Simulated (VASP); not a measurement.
# B32N31 (a cell with a defect) in VASP: further runs

Runs on B32N31 (a cell with a defect). Level: HSE06. Tasks: single point.

Everything below comes from runs of VASP 6.6.1. Logs are shortened: lines on timing, memory, paths and dates and some standing lists are left out, and cuts for length are marked.

## (1) The cell of the first run

The cell holds a defect, 63 atoms: a = 7.161 Å, b = 7.161 Å, c = 7.161 Å, α = 90.00°, β = 90.00°, γ = 90.00°.

## (2) Single point, HSE06, collinear spin

The input, POSCAR:

```
B32N31
1.0
    7.1611229300      0.0000000000      0.0000000000
    0.0000000000      0.0000000000     -7.1611229300
    0.0000000000      7.1611229300      0.0000000000
B N
32 31
Direct
    0.0001914980      0.0002069428      0.0002556186
    0.0022771910      0.2509595445      0.2507907319
    0.2487933258     -0.0022268916      0.2488440887
    0.2507123262      0.2509536873      0.0023465733
   -0.0004893386      0.0000153818      0.5006874876
    0.0023387800      0.2501398906      0.7479654674
    0.2496164968      0.0000104130      0.7507924310
    0.2580699125      0.2398839104      0.4922499116
    0.0023917451      0.4996580814      0.0024659269
   -0.0004697032      0.7497982668      0.2496917180
    0.2583294549      0.5099310460      0.2584005849
    0.2496290210      0.7497927931     -0.0004036475
    0.0022524428      0.4988956213      0.4995853154
    0.0001662934      0.7495894157      0.7501401454
    0.2507152058      0.4988891836      0.7480543805
    0.2487482763      0.7520609048      0.5015433956
    0.5006254015     -0.0000043266     -0.0004262248
    0.4921973494      0.2398548247      0.2580968675
    0.7507351170     -0.0000047962      0.2496772025
    0.7479073534      0.2501276718      0.0023917098
    0.5014517483     -0.0022321263      0.5015106509
    0.4995110899      0.2509521949      0.7480331876
    0.7500506576      0.0002094173      0.7501153130
    0.7479546226      0.2509477644      0.4995865682
    0.4995167583      0.4988816603      0.0023174850
    0.5014632163      0.7520521929      0.2488269847
    0.7479836960      0.4988796601      0.2507855704
    0.7500713774      0.7495927372      0.0002363994
    0.4919258477      0.5099367438      0.4919991196
    0.5006149609      0.7498027862      0.7507743004
    0.7478565257      0.4996702106      0.7479271927
    0.7507090304      0.7497984728      0.5006820419
    0.1248185769      0.1222926140      0.3739789328
    0.1308151973      0.3761955491      0.1308965368
    0.3739127093      0.1222649786      0.1248821064
    0.1252246078      0.1259059222      0.8756909116
    0.1307614253      0.3736365643      0.6195451322
    0.3763229484      0.1222744675      0.6254925536
    0.3751213252      0.3749103436      0.8751978025
    0.1247991754      0.6275594740      0.3764262812
    0.1240532362      0.8737579454      0.1241213224
    0.3763626453      0.6275497550      0.1248731260
    0.3751136222      0.8749117743      0.3751837406
    0.1252227328      0.6239128648      0.8747043749
    0.1240286379      0.8760685664      0.6262755691
    0.3738732273      0.6275413692      0.6254867222
    0.3751139937      0.8749122113      0.8751831882
    0.6254214191      0.1222629582      0.3763859713
    0.6194815873      0.3736295558      0.1308185862
    0.8756245388      0.1258996816      0.1252907347
    0.8751068034      0.3749164982      0.3751814955
    0.6250090542      0.1258989387      0.8746782617
    0.6194011687      0.3761938027      0.6194760414
    0.8746130256      0.1259052664      0.6250802614
    0.8751181759      0.3748999176      0.8751817312
    0.6254099649      0.6275404049      0.3739418293
    0.6262053570      0.8760600307      0.1240969590
    0.8746343818      0.6239155124      0.1252944244
    0.8751191527      0.8749142805      0.3751888236
    0.6250110007      0.6239147076      0.8756667021
    0.6261826792      0.8737577905      0.6262484952
    0.8755978782      0.6239163725      0.6250822096
    0.8751184598      0.8749120070      0.8751856858
```

The input, INCAR.step1:

```
SYSTEM = B32N31
  ALGO = Normal
  EDIFF = 1E-5
  ENCUT = 520
  GGA = PE
  ISIF = 2
  ISMEAR = -1
  ISPIN = 2
  LASPH = .TRUE.
  LCHARG = .FALSE.
  LORBIT = 11
  LREAL = Auto
  LUSENCCL = .FALSE.
  LWAVE = .TRUE.
  MAGMOM = -0.01 0 0 0 0 -0.01 0 0.07 -0.01 0 0.07 0 0 -0.01 0 0 0 0.07 0 -0.01 0 0 -0.01 0 0 0 0 -0.01 0.07 0 -0.01 0 0.03 0.02 0.03 0.03 0.02 0.03 0.02 0.03 0.03 0.03 0.03 0.03 0.03 0.03 0.01 0.03 0.02 0.03 0.02 0.03 0.02 0.03 0.02 0.03 0.03 0.03 0.01 0.03 0.03 0.03 0.01
  NBANDS = 166
  NELM = 150
  NUPDOWN = 1.0
  PREC = Accurate
  SIGMA = 0.01
```

The input, INCAR.step2:

```
SYSTEM = B32N31
  ALGO = Normal
  EDIFF = 1E-6
  ENCUT = 520
  GGA = PE
  HFSCREEN = 0.2079
  ISIF = 2
  ISMEAR = -1
  ISPIN = 2
  ISTART = 1
  LASPH = .TRUE.
  LCHARG = .FALSE.
  LHFCALC = .TRUE.
  LORBIT = 11
  LREAL = Auto
  LUSENCCL = .FALSE.
  LWAVE = .FALSE.
  MAGMOM = -0.01 0 0 0 0 -0.01 0 0.07 -0.01 0 0.07 0 0 -0.01 0 0 0 0.07 0 -0.01 0 0 -0.01 0 0 0 0 -0.01 0.07 0 -0.01 0 0.03 0.02 0.03 0.03 0.02 0.03 0.02 0.03 0.03 0.03 0.03 0.03 0.03 0.03 0.01 0.03 0.02 0.03 0.02 0.03 0.02 0.03 0.02 0.03 0.03 0.03 0.01 0.03 0.03 0.03 0.01
  NBANDS = 166
  NELM = 150
  NUPDOWN = 1.0
  PREC = Accurate
  PRECFOCK = Fast
  SIGMA = 0.01
```

The input, KPOINTS:

```
k-points
0
G
  1 1 1
  0 0 0
```

Potentials or basis: VASP PAW PBE potentials, release 64 (B, N).

Launch:

```bash
cat potpaw_PBE.64/B/POTCAR potpaw_PBE.64/N/POTCAR > POTCAR
cp INCAR.step1 INCAR
mpirun -np 1 vasp_gam > vasp.out
cp INCAR.step2 INCAR
mpirun -np 1 vasp_gam > vasp.out
```

OUTCAR:

```text
SYSTEM = B32N31
   EDIFF = 1E-6
   ENCUT = 520
   GGA = PE
   HFSCREEN = 0.2079
   ISIF = 2
   ISMEAR = -1
   ISPIN = 2
   ISTART = 1
   LASPH = .TRUE.
   LHFCALC = .TRUE.
   LORBIT = 11
   LREAL = Auto
   NELM = 150
   NUPDOWN = 1.0
   PREC = Accurate
   PRECFOCK = Fast

 ion  position               nearest neighbor table
   1  0.000  0.000  0.000-  41 1.55  50 1.55  36 1.55  63 1.55
   2  0.002  0.251  0.251-  34 1.55  33 1.55  51 1.55  50 1.56
   3  0.249  0.998  0.249-  41 1.54  35 1.54  33 1.54  43 1.55
   4  0.251  0.251  0.002-  34 1.55  35 1.55  39 1.55  36 1.56
   5  1.000  0.000  0.501-  45 1.55  33 1.55  59 1.55  54 1.55
   6  0.002  0.250  0.748-  36 1.55  54 1.55  55 1.57  37 1.57
   7  0.250  0.000  0.751-  45 1.55  38 1.55  47 1.55  36 1.55
   8  0.258  0.240  0.492-  38 1.53  33 1.53  37 1.61
   9  0.002  0.500  0.002-  58 1.55  44 1.55  55 1.57  34 1.57
  10  1.000  0.750  0.250-  41 1.55  40 1.55  59 1.55  58 1.55
  11  0.258  0.510  0.258-  42 1.53  40 1.53  34 1.61
  12  0.250  0.750  1.000-  41 1.55  42 1.55  47 1.55  44 1.55
  13  0.002  0.499  0.500-  37 1.55  40 1.55  51 1.55  62 1.56
  14  0.000  0.750  0.750-  45 1.55  44 1.55  62 1.55  63 1.55
  15  0.251  0.499  0.748-  37 1.55  46 1.55  39 1.55  44 1.56
  16  0.249  0.752  0.502-  45 1.54  40 1.54  46 1.54  43 1.55
  17  0.501  1.000  1.000-  57 1.55  35 1.55  47 1.55  52 1.55
[... 44 lines left out ...]
  62  0.876  0.624  0.625-  31 1.55  32 1.55  14 1.55  13 1.56
  63  0.875  0.875  0.875-  14 1.55  28 1.55  23 1.55   1 1.55

  LATTYP: Found a simple cubic cell.
 ALAT       =     7.1611229300

  Lattice vectors:

 A1 = (   7.1611229300,   0.0000000000,   0.0000000000)
 A2 = (   0.0000000000,   0.0000000000,  -7.1611229300)
 A3 = (   0.0000000000,   7.1611229300,   0.0000000000)

Analysis of symmetry for initial positions (statically):
=====================================================================
 Subroutine PRICEL returns:
 Original cell was already a primitive cell.

 Routine SETGRP: Setting up the symmetry group for a
 simple cubic supercell.

 Subroutine GETGRP returns: Found  1 space group operations
 (whereof  1 operations were pure point group operations)
 out of a pool of 48 trial point group operations.

The static configuration has the point symmetry C_1 .

Analysis of symmetry for dynamics (positions and initial velocities):
=====================================================================
 Subroutine PRICEL returns:
 Original cell was already a primitive cell.

 Routine SETGRP: Setting up the symmetry group for a
 simple cubic supercell.

 Subroutine GETGRP returns: Found  1 space group operations
 (whereof  1 operations were pure point group operations)
 out of a pool of 48 trial point group operations.

The dynamic configuration has the point symmetry C_1 .

Analysis of structural, dynamic, and magnetic symmetry:
=====================================================================
 Subroutine PRICEL returns:
 Original cell was already a primitive cell.

 Routine SETGRP: Setting up the symmetry group for a
 simple cubic supercell.

 Subroutine GETGRP returns: Found  1 space group operations
 (whereof  1 operations were pure point group operations)
 out of a pool of 48 trial point group operations.

The overall configuration has the point symmetry C_1 .

 Subroutine INISYM returns: Found  1 space group operations
 (whereof  1 operations are pure point group operations),
 and found     1 'primitive' translations

----------------------------------------------------------------------------------------

                                     Primitive cell

  volume of cell :     367.2344
[... 203 lines left out ...]
   EFERMI_NEDOS =   21; number of points for ismear=-14 and -15
   IALGO  =     38    algorithm
   IMIX   =      1    mixing-type and parameters
     AMIX     =   0.40;   BMIX     =  1.00
     AMIX_MAG =   1.60;   BMIX_MAG =  1.00
  volume/ion in A,a.u.               =       5.83        39.34
  Fermi-wavevector in a.u.,A,eV,Ry     =   1.442065  2.725108 28.294029  2.079552
  Thomas-Fermi vector in A             =   2.560627
   LORBIT       =     11    0 simple, 1 ext, 2 COOP (PROOUT), +10 PAW based schemes
   GGA     = PE    functional components
   LHFCALC =     T    Hartree Fock is set to
   PRECFOCK=fast      Normal, Fast or Accurate (Low or Medium for compatibility)
   ENCUT4O =  -1.0   cutoff for four orbital integrals eV
   NKREDX  =     1    reduce k-point grid by
   NKREDY  =     1    reduce k-point grid by
   NKREDZ  =     1    reduce k-point grid by
   AEXX    =    0.2500 exact exchange contribution
   HFSCREEN=    0.2079 screening length (either q_TF or 0.3 A-1)
   HFSCREENC=   0.2079 screening length for correlation (either q_TF or 0.3 A-1)
   ENCUTFOCK=  -1.0 apply spherical cutoff to Coloumb kernel
   IVDW    =     0    specifies the selected vdW correction
   LEPSILON=     F    determine dielectric tensor
   LRPA    =     F    only Hartree local field effects (RPA)
 spin polarized calculation
  energy-cutoff  :      520.00
  volume of cell :      367.23
 maximum number of plane-waves:      4922
 NGX is ok and might be reduce to    54
  NGX = 28; NGY = 28; NGZ = 28

 number of electron     251.0000102 magnetization       1.0000000

 Free energy of the ion-electron system (eV)
  ---------------------------------------------------
  ext. energy  EPLUGINS =         0.00000000
  ---------------------------------------------------
  free energy    TOTEN  =      -631.23269281 eV

  energy without entropy =     -631.23269281  energy(sigma->0) =     -631.23269281

 E-fermi :   6.7795     XC(G=0): -10.5331

 val. band max:       10.5194490867   @ k =   0.0000   0.0000   0.0000
 cond. band min:      12.5194601314   @ k =   0.0000   0.0000   0.0000
 fundamental gap:      2.0000110448
 Fermi energy:        10.7629119645

 spin component 1

 k-point     1 :       0.0000    0.0000    0.0000
  band No.  band energies     occupation
      1     -15.6415      1.00000
      2     -13.5737      1.00000
      3     -13.5550      1.00000
      4     -13.5402      1.00000
      5     -13.5385      1.00000
      6     -13.5079      1.00000
[... 129 lines left out ...]
    136      15.3653      0.00000
    137      15.5698      0.00000
 Fermi energy:         6.7795395171

 spin component 2

 k-point     1 :       0.0000    0.0000    0.0000
  band No.  band energies     occupation
      1     -15.6267      1.00000
      2     -13.5441      1.00000
      3     -13.5419      1.00000
      4     -13.5289      1.00000
      5     -13.5272      1.00000
      6     -13.5019      1.00000
[... 129 lines left out ...]
    136      15.3748      0.00000
    137      15.6048      0.00000
 [bands above 137 left out]

------------------------ aborting loop because EDIFF is reached ----------------------------------------

  FORCE on cell =-STRESS in cart. coord.  units (eV):
  Direction    XX          YY          ZZ          XY          YZ          ZX
  --------------------------------------------------------------------------------------
  -------------------------------------------------------------------------------------
  Total        4.1315563      4.1317323     21.0241007     -0.0710410     -0.0024973      0.0134436
  in kB       18.0252323     18.0260000     91.7243457     -0.3099390     -0.0108951      0.0586519
  external PRESSURE =      42.5918593 kB  Pullay stress =       0.0000000 kB

 VOLUME and BASIS-vectors are now :
 -----------------------------------------------------------------------------
  energy-cutoff  :      520.00
  volume of cell :      367.23
      direct lattice vectors                 reciprocal lattice vectors
     7.161122930  0.000000000  0.000000000     0.139642904 -0.000000000  0.000000000
     0.000000000  0.000000000 -7.161122930     0.000000000  0.000000000 -0.139642904
     0.000000000  7.161122930  0.000000000    -0.000000000  0.139642904  0.000000000

 POSITION                                       TOTAL-FORCE (eV/Angst)
 -----------------------------------------------------------------------------------
      0.00137      0.00183     -0.00148        -0.135284     -0.134850     -0.060818
      0.01631      1.79594     -1.79715        -0.198197      0.089435      0.075495
      1.78164      1.78200     -7.14518         0.060569      0.065553      0.062007
      1.79538      0.01680     -1.79711         0.090778     -0.196168      0.075122
      7.15762      3.58548     -0.00011        -0.131207     -0.007739     -0.017883
      0.01675      5.35627     -1.79128        -0.180980      0.179431      0.198549
[... 55 lines left out ...]
      6.27026      4.47629     -4.46794        -0.005750     -0.045291      0.031825
      6.26683      6.26731     -6.26535         0.000239      0.000204      0.001188
 -----------------------------------------------------------------------------------
    total drift:                               -0.005764     -0.005956     -0.008227

  FREE ENERGIE OF THE ION-ELECTRON SYSTEM (eV)
  ---------------------------------------------------
  free  energy   TOTEN  =      -631.2326928091 eV

  energy  without entropy=     -631.2326928091  energy(sigma->0) =     -631.23269281

 total charge

# of ion       s       p       d       tot
------------------------------------------
    1        0.686   1.388   0.000   2.074
    2        0.686   1.384   0.000   2.070
    3        0.690   1.398   0.000   2.088
    4        0.685   1.384   0.000   2.069
    5        0.688   1.391   0.000   2.079
    6        0.681   1.362   0.000   2.043
[... 55 lines left out ...]
   62        1.217   2.806   0.000   4.024
   63        1.219   2.808   0.000   4.026
--------------------------------------------------
tot         59.682 130.728   0.000 190.411

 magnetization (x)

# of ion       s       p       d       tot
------------------------------------------
    1        0.000   0.000   0.000   0.000
    2       -0.000  -0.000   0.000  -0.001
    3        0.001   0.001   0.000   0.002
    4       -0.000  -0.000   0.000  -0.001
    5        0.001   0.005   0.000   0.005
    6        0.000  -0.000   0.000  -0.000
[... 55 lines left out ...]
   62        0.000   0.000   0.000   0.000
   63       -0.000   0.000   0.000   0.000
--------------------------------------------------
tot          0.125   0.514   0.000   0.640
```

It took 13 min on 1 × NVIDIA H100 80GB with 1 thread of AMD EPYC 7R13 (Zen 3), shared host; peak memory 1.4 GiB.

Results:

```yaml
Free_energy: -631.2327 eV
Pressure: 4.3 GPa
Largest_force: 0.646 eV/Å
Net_moment: 1.00 μB per cell
Site_moments: B +0.00, -0.00, +0.01, +0.12 (each value once); N +0.01, +0.00, -0.00 (each value once) μB
Valence_electrons_inside_the_program's_atomic_spheres: B 2.07, 2.09, 2.08, 2.04, 1.93, 1.92 (each value once); N 4.03, 3.99, 4.02, 4.04 (each value once)
```

Forces on the atoms (eV/Å):
```
B   -0.135 -0.135 -0.061
B   -0.198  0.089  0.075
B    0.061  0.066  0.062
B    0.091 -0.196  0.075
B   -0.131 -0.008 -0.018
B   -0.181  0.179  0.199
B    0.007  0.132 -0.018
B   -0.338  0.333  0.433
B   -0.183 -0.183 -0.202
B   -0.131  0.008  0.017
B   -0.342 -0.340 -0.430
B    0.007 -0.131  0.017
B   -0.199 -0.088 -0.074
B   -0.134  0.134  0.056
B    0.089  0.196 -0.073
B    0.065 -0.063 -0.064
B   -0.008 -0.132 -0.019
B    0.335 -0.334  0.431
B    0.130  0.009 -0.020
B    0.178 -0.179  0.197
B   -0.065 -0.063  0.062
B   -0.088  0.195  0.075
B    0.135  0.135 -0.059
B    0.195 -0.090  0.074
B   -0.086 -0.197 -0.076
B   -0.060  0.063 -0.064
B    0.195  0.088 -0.075
B    0.133 -0.135  0.058
B    0.338  0.339 -0.430
B   -0.010  0.131  0.019
B    0.179  0.179 -0.199
B    0.130 -0.010  0.018
N    0.205 -0.073 -0.138
N    0.187  0.184  0.098
N   -0.073  0.202 -0.142
N    0.046 -0.006 -0.030
N    0.185 -0.185 -0.096
N    0.074 -0.205 -0.141
N   -0.002 -0.002 -0.001
N    0.207  0.073  0.142
N    0.028  0.026  0.004
N    0.072  0.206  0.142
N    0.000  0.000  0.000
N    0.046  0.007  0.032
N    0.027 -0.027 -0.003
N   -0.073 -0.202  0.138
N    0.001  0.000  0.001
N   -0.203  0.073 -0.142
N   -0.185  0.186 -0.095
N   -0.005  0.046 -0.031
N    0.002  0.002  0.001
N   -0.044  0.006 -0.030
N   -0.181 -0.182  0.099
N    0.006 -0.046 -0.031
N    0.001  0.001 -0.002
N   -0.201 -0.072  0.139
N   -0.027  0.028 -0.002
N    0.006  0.045  0.033
N    0.000 -0.001  0.001
N   -0.045 -0.006  0.031
N   -0.027 -0.027  0.003
N   -0.006 -0.045  0.032
N    0.000  0.000  0.001
```

Caveat: the k points lie up to 0.88 Å⁻¹ apart, too coarse for converged energies, forces and pressures; the PAW data sets were made with another functional, which shifts forces and pressure a little; the total moment is fixed, so each spin has its own Fermi level and the state may be an excited one.

[end of part 1 of 2]
